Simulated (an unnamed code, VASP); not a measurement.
**Cross-check of Zn4SeS3 (ordered alloy, x = 0.25, built in the cubic cell of 8 atoms (invented)) between VASP and the unnamed code**

Aim: how closely do two programs agree when they are given the same cell, functional and k mesh? The cell is generated by rule, not measured, and may not be a known phase. The cell is taken from a series of runs on this material, whose earlier steps may have relaxed, scaled, displaced or heated it; both programs get it as it stands.

Method: plane waves, with VASP 6.6.1 beside it; r2SCAN, in the unnamed code.

**1. The structure**

It takes space group P-43m (No. 215, cubic). Conventional cell: a = 5.459 Å, b = 5.459 Å, c = 5.459 Å, α = 90.00°, β = 90.00°, γ = 90.00°. Nearest to Se lie 4 Zn at 2.42 Å. Nearest to S lie 4 Zn at 2.34 Å. Nearest to Zn lie 3 S at 2.34 Å and 1 Se at 2.42 Å. Farther neighbours and most contacts between anions are not listed.

Coordinates:

```cif
data_structure
_symmetry_space_group_name_H-M 'P 1'
_symmetry_Int_Tables_number 1
_cell_length_a 5.4591
_cell_length_b 5.4591
_cell_length_c 5.4591
_cell_angle_alpha 90.000
_cell_angle_beta 90.000
_cell_angle_gamma 90.000
_cell_volume 162.69
loop_
_atom_site_label
_atom_site_type_symbol
_atom_site_fract_x
_atom_site_fract_y
_atom_site_fract_z
_atom_site_occupancy
Se1 Se 0.00000 0.00000 0.00000 1
S2 S 0.00000 0.50000 0.50000 1
S3 S 0.50000 0.00000 0.50000 1
S4 S 0.50000 0.50000 0.00000 1
Zn5 Zn 0.25635 0.25635 0.25635 1
Zn6 Zn 0.25635 0.74365 0.74365 1
Zn7 Zn 0.74365 0.25635 0.74365 1
Zn8 Zn 0.74365 0.74365 0.25635 1
```

**2. VASP: relaxation of cell and atoms, r2SCAN, pair 1**

The relaxed volume is the usual yardstick between codes: in a stiff, nearly cubic crystal its relative difference is about their pressure difference at one cell divided by the bulk modulus.

Lines of VASP's logs that name or quote its potential files are left out.

INCAR reads:

```
SYSTEM = Zn4SeS3
PREC = Accurate
ENCUT = 550
EDIFF = 1E-07
NELM = 120
ISMEAR = 0
SIGMA = 0.01
LREAL = .FALSE.
ALGO = Normal
METAGGA = R2SCAN
LASPH = .TRUE.
NBANDS = 44
LORBIT = 11
LWAVE = .FALSE.
LCHARG = .FALSE.
ISIF = 3
IBRION = 2
NSW = 80
EDIFFG = -0.005
GGA_COMPAT = .FALSE.
NELMIN = 4
EFERMI = MIDGAP
LMIXTAU = .TRUE.
KPAR = 2
```

POSCAR reads:

```
Zn4SeS3
1.0
    5.4591360000      0.0000000000      0.0000000000
    0.0000000000      5.4591360000      0.0000000000
    0.0000000000      0.0000000000      5.4591360000
Se S Zn
1 3 4
Direct
    0.0000000000      0.0000000000      0.0000000000
    0.0000000000      0.5000000000      0.5000000000
    0.5000000000      0.0000000000      0.5000000000
    0.5000000000      0.5000000000      0.0000000000
    0.2563460592      0.2563460592      0.2563460592
    0.2563460592      0.7436539408      0.7436539408
    0.7436539408      0.2563460592      0.7436539408
    0.7436539408      0.7436539408      0.2563460592
```

KPOINTS reads:

```
Automatic mesh
0
Gamma
4 4 4
0 0 0
```

Potentials, in the order of the species: Se, S and Zn (PBE family, release 64).

The run is started by

```bash
mpirun -np 2 vasp_std
```

Numbers of over 12 decimals in the logs are rounded to 6 here.

The log of the run:

```text
[banner, memory and clock lines left out]
running    2 mpi-ranks, on    1 nodes
 distrk:  each k-point on    1 cores,    2 groups
 distr:  one band on    1 cores,    1 groups

 POSCAR found type information on POSCAR SeS Zn
 POSCAR found :  3 types and       8 ions
|                                                                             |
|               ----> ADVICE to this user running VASP <----                  |
|                                                                             |
|     You enforced a specific xc type in the INCAR file but a different       |
|     [... a line on the potential file left out ...]
|     I HOPE YOU KNOW WHAT YOU ARE DOING!                                     |
|                                                                             |

 LDA part: xc-table for (None), standard interpolation
 POSCAR, INCAR and KPOINTS ok, starting setup
 FFT: planning ... GRIDC
 FFT: planning ... GRID_SOFT
 FFT: planning ... GRID
 WAVECAR not read
 entering main loop
       N       E                     dE             d eps       ncg     rms          rms(c)
DAV:   1     0.522128861403E+03    0.52213E+03   -0.34968E+04   880   0.207E+03
DAV:   2    -0.156976269523E+02   -0.53783E+03   -0.52315E+03   880   0.460E+02
DAV:   3    -0.899054821729E+02   -0.74208E+02   -0.73131E+02   992   0.157E+02
DAV:   4    -0.934002791308E+02   -0.34948E+01   -0.34812E+01  1028   0.331E+01
DAV:   5    -0.934477655667E+02   -0.47486E-01   -0.47454E-01  1016   0.395E+00    0.134E+01
DAV:   6    -0.846846940973E+02    0.87631E+01   -0.74968E+00  1136   0.523E+01    0.122E+01
DAV:   7    -0.803455798151E+02    0.43391E+01   -0.22580E+00   940   0.140E+01    0.597E+00
DAV:   8    -0.814136916671E+02   -0.10681E+01   -0.16894E+00   896   0.687E+00    0.193E+00
DAV:   9    -0.814441873422E+02   -0.30496E-01   -0.37516E-01   900   0.415E+00    0.132E+00
DAV:  10    -0.812662038512E+02    0.17798E+00   -0.18808E-01   900   0.298E+00    0.683E-01
DAV:  11    -0.814304978661E+02   -0.16429E+00   -0.15321E-01   888   0.274E+00    0.212E-01
DAV:  12    -0.814250933678E+02    0.54045E-02   -0.26615E-02   920   0.104E+00    0.113E-01
DAV:  13    -0.814405069302E+02   -0.15414E-01   -0.78727E-03   924   0.501E-01    0.974E-02
DAV:  14    -0.814421357446E+02   -0.16288E-02   -0.21009E-03   908   0.339E-01    0.653E-02
DAV:  15    -0.814422377583E+02   -0.10201E-03   -0.13912E-03   900   0.246E-01    0.207E-02
DAV:  16    -0.814422515846E+02   -0.13826E-04   -0.21823E-04   988   0.878E-02    0.271E-02
DAV:  17    -0.814425988038E+02   -0.34722E-03   -0.37748E-04   896   0.136E-01    0.960E-03
DAV:  18    -0.814426362400E+02   -0.37436E-04   -0.23498E-05   920   0.426E-02    0.459E-03
DAV:  19    -0.814426385371E+02   -0.22971E-05   -0.27466E-06   972   0.111E-02    0.547E-03
DAV:  20    -0.814426372568E+02    0.12803E-05   -0.10897E-06   824   0.645E-03    0.212E-03
DAV:  21    -0.814426375520E+02   -0.29524E-06   -0.34364E-07   748   0.601E-03    0.551E-04
DAV:  22    -0.814426376152E+02   -0.63120E-07   -0.39688E-08   516   0.131E-03
   1 F= -.81442638E+02 E0= -.81442638E+02  d E =-.814426E+02
 curvature:   0.00 expect dE= 0.000E+00 dE for cont linesearch  0.000E+00
 trial: gam= 0.00000 g(F)=  0.194E-04 g(S)=  0.219E-03 ort = 0.000E+00 (trialstep = 0.100E+01)
 search vector abs. value=  0.239E-03
 bond charge predicted
       N       E                     dE             d eps       ncg     rms          rms(c)
DAV:   1    -0.814453853154E+02   -0.27478E-02   -0.44587E-02  1120   0.275E+00    0.394E-01
DAV:   2    -0.814427768285E+02    0.26085E-02   -0.10355E-02  1072   0.169E+00    0.152E-01
DAV:   3    -0.814425479915E+02    0.22884E-03   -0.52117E-04   932   0.131E-01    0.761E-02
DAV:   4    -0.814424919771E+02    0.56014E-04   -0.25925E-04   896   0.900E-02    0.328E-02
DAV:   5    -0.814425257902E+02   -0.33813E-04   -0.12952E-04   896   0.748E-02    0.175E-02
DAV:   6    -0.814425637028E+02   -0.37913E-04   -0.49294E-05   904   0.646E-02    0.396E-03
DAV:   7    -0.814425743052E+02   -0.10602E-04   -0.12036E-05   896   0.347E-02    0.387E-03
DAV:   8    -0.814425710650E+02    0.32402E-05   -0.12943E-06   920   0.878E-03    0.222E-03
DAV:   9    -0.814425702751E+02    0.78984E-06   -0.14385E-06   896   0.793E-03    0.205E-03
DAV:  10    -0.814425718855E+02   -0.16104E-05   -0.17769E-07   592   0.408E-03    0.791E-04
DAV:  11    -0.814425718644E+02    0.21153E-07   -0.26001E-08   464   0.128E-03
   2 F= -.81442572E+02 E0= -.81442572E+02  d E =0.657508E-04
 trial-energy change:    0.000066  1 .order   -0.000084   -0.000239    0.000070
 step:   0.7737(harm=  0.7737)  dis= 0.00022  next Energy=   -81.442730 (dE=-0.924E-04)
 reached required accuracy - stopping structural energy minimisation
```

Parts of OUTCAR (step 2):

```text
ion  position               nearest neighbor table
   1  0.000  0.000  0.000-   5 2.42   6 2.42   7 2.42   8 2.42
   2  0.000  0.500  0.500-   5 2.34   6 2.34   7 2.34   8 2.34
   3  0.500  0.000  0.500-   5 2.34   6 2.34   7 2.34   8 2.34
   4  0.500  0.500  0.000-   5 2.34   6 2.34   7 2.34   8 2.34
   5  0.256  0.256  0.256-   4 2.34   3 2.34   2 2.34   1 2.42
   6  0.256  0.744  0.744-   4 2.34   3 2.34   2 2.34   1 2.42
   7  0.744  0.256  0.744-   4 2.34   3 2.34   2 2.34   1 2.42
   8  0.744  0.744  0.256-   4 2.34   3 2.34   2 2.34   1 2.42

  LATTYP: Found a simple cubic cell.
 ALAT       =     5.4591360000

 Subroutine GETGRP returns: Found 24 space group operations
 (whereof 24 operations were pure point group operations)

The static configuration has the point symmetry T_d .

 Found     10 irreducible k-points:

   k-points           NKPTS =     10   k-points in BZ     NKDIM =     10   number of bands    NBANDS=     44

   dimension x,y,z NGX =    42 NGY =   42 NGZ =   42
   dimension x,y,z NGXF=    84 NGYF=   84 NGZF=   84

   ENCUT  =  550.0 eV  40.42 Ry    6.36 a.u.  10.44 10.44 10.44*2*pi/ulx,y,z

   NELECT =      72.0000    total number of electrons

 k-points in reciprocal lattice and weights: Automatic mesh
   0.00000000  0.00000000  0.00000000       0.016
   0.25000000  0.00000000  0.00000000       0.094
   0.50000000  0.00000000  0.00000000       0.047
   0.25000000  0.25000000  0.00000000       0.188
   0.50000000  0.25000000  0.00000000       0.188
   0.50000000  0.50000000  0.00000000       0.047
   0.25000000  0.25000000  0.25000000       0.125
   0.50000000  0.25000000  0.25000000       0.188
   0.50000000  0.50000000  0.25000000       0.094
   0.50000000  0.50000000  0.50000000       0.016

 average (electrostatic) potential at core
       1 -59.6718       2 -91.8382       3 -91.8382       4 -91.8382       5 -41.9926
       6 -41.9926       7 -41.9926       8 -41.9926

 E-fermi :   2.9451

 k-point     1 :       0.0000    0.0000    0.0000
  band No.  band energies     occupation
    ...
     32      -0.4704      2.00000
     33      -0.4704      2.00000
     34       1.7467      2.00000
     35       1.7467      2.00000
     36       1.7467      2.00000
     37       4.1434      0.00000
     38       5.1577      0.00000
     39       5.4583      0.00000
     40       5.4583      0.00000
     41       6.0420      0.00000
    ...

 k-point     2 :       0.2500    0.0000    0.0000
  band No.  band energies     occupation
    ...
     32      -0.2775      2.00000
     33      -0.2775      2.00000
     34       0.6730      2.00000
     35       1.3299      2.00000
     36       1.3299      2.00000
     37       5.2575      0.00000
     38       5.7026      0.00000
     39       6.1714      0.00000
     40       6.3085      0.00000
     41       6.4143      0.00000
    ...

 k-point     3 :       0.5000    0.0000    0.0000
  band No.  band energies     occupation
    ...
     32      -0.7446      2.00000
     33       0.2780      2.00000
     34       0.2780      2.00000
     35       0.6391      2.00000
     36       0.6391      2.00000
     37       6.3391      0.00000
     38       6.4615      0.00000
     39       6.6540      0.00000
     40       6.7202      0.00000
     41       7.6980      0.00000
    ...

  Total       -0.0380140     -0.0380140     -0.0380140      0.0000000      0.0000000      0.0000000
  in kB       -0.3736095     -0.3736095     -0.3736095      0.0000000      0.0000000      0.0000000
  external PRESSURE =      -0.3736095 kB  Pullay stress =       0.0000000 kB

  energy-cutoff  :      550.00
  volume of cell :      163.02
      direct lattice vectors                 reciprocal lattice vectors
     5.462761790 -0.000000000 -0.000000000     0.183057589 -0.000000000 -0.000000000
     0.000000000  5.462761790 -0.000000000     0.000000000  0.183057589  0.000000000
     0.000000000 -0.000000000  5.462761790     0.000000000  0.000000000  0.183057589

 POSITION                                       TOTAL-FORCE (eV/Angst)
 -----------------------------------------------------------------------------------
      0.00000      0.00000      0.00000        -0.000000     -0.000000     -0.000000
      0.00000      2.73138      2.73138        -0.000000     -0.000000     -0.000000
      2.73138     -0.00000      2.73138        -0.000000     -0.000000     -0.000000
      2.73138      2.73138     -0.00000        -0.000000     -0.000000     -0.000000
      1.40064      1.40064      1.40064         0.001752      0.001752      0.001752
      1.40064      4.06212      4.06212         0.001752     -0.001752     -0.001752
      4.06212      1.40064      4.06212        -0.001752      0.001752     -0.001752
      4.06212      4.06212      1.40064        -0.001752     -0.001752      0.001752
 -----------------------------------------------------------------------------------
    total drift:                               -0.000000     -0.000000      0.000000

  FREE ENERGIE OF THE ION-ELECTRON SYSTEM (eV)
  ---------------------------------------------------
  free  energy   TOTEN  =       -81.4425718644 eV

  energy  without entropy=      -81.4425718644  energy(sigma->0) =      -81.44257186

 reached required accuracy - stopping structural energy minimisation

 total charge
# of ion       s       p       d       tot
------------------------------------------
    1        1.428   2.513   0.032   3.973
    2        1.303   2.458   0.000   3.762
    3        1.303   2.458   0.000   3.762
    4        1.303   2.458   0.000   3.762
    5        0.503   0.469   9.814  10.786
    6        0.503   0.469   9.814  10.786
    7        0.503   0.469   9.814  10.786
    8        0.503   0.469   9.814  10.786
--------------------------------------------------
tot          7.351  11.762  39.289  58.402

[... 3 further parts left out ...]
```

CONTCAR:

```
Zn4SeS3
   1.00000000000000
     5.4627617898794458   -0.0000000000000000   -0.0000000000000000
     0.0000000000000000    5.4627617898794458   -0.0000000000000000
     0.0000000000000000   -0.0000000000000000    5.4627617898794458
  Se              S               Zn
     1     3     4
Direct
     0.0000000000000000    0.0000000000000000    0.0000000000000000
     0.0000000000000000    0.5000000000000000    0.5000000000000000
     0.5000000000000000    0.0000000000000000    0.5000000000000000
     0.5000000000000000    0.5000000000000000    0.0000000000000000
     0.2563972240513762    0.2563972240513762    0.2563972240513762
     0.2563972240513762    0.7436027759486239    0.7436027759486239
     0.7436027759486239    0.2563972240513762    0.7436027759486239
     0.7436027759486239    0.7436027759486239    0.2563972240513762
```

[end of part 1 of 2]

[Lines on the potential files, build, host, timing and source positions are cut from VASP's logs without a mark.]

[Logs are printed without paths, hosts, clocks, repeated set-up lines and the standing remarks that a program may print on its own settings, such as how far it seeks lower states.]

[Hosts, paths, dates, database ids (printed as entryN), source tags and the programs' standing remarks are cut or masked in the printed files.]

[VASP runs that did not converge can be left out without a line of their own.]
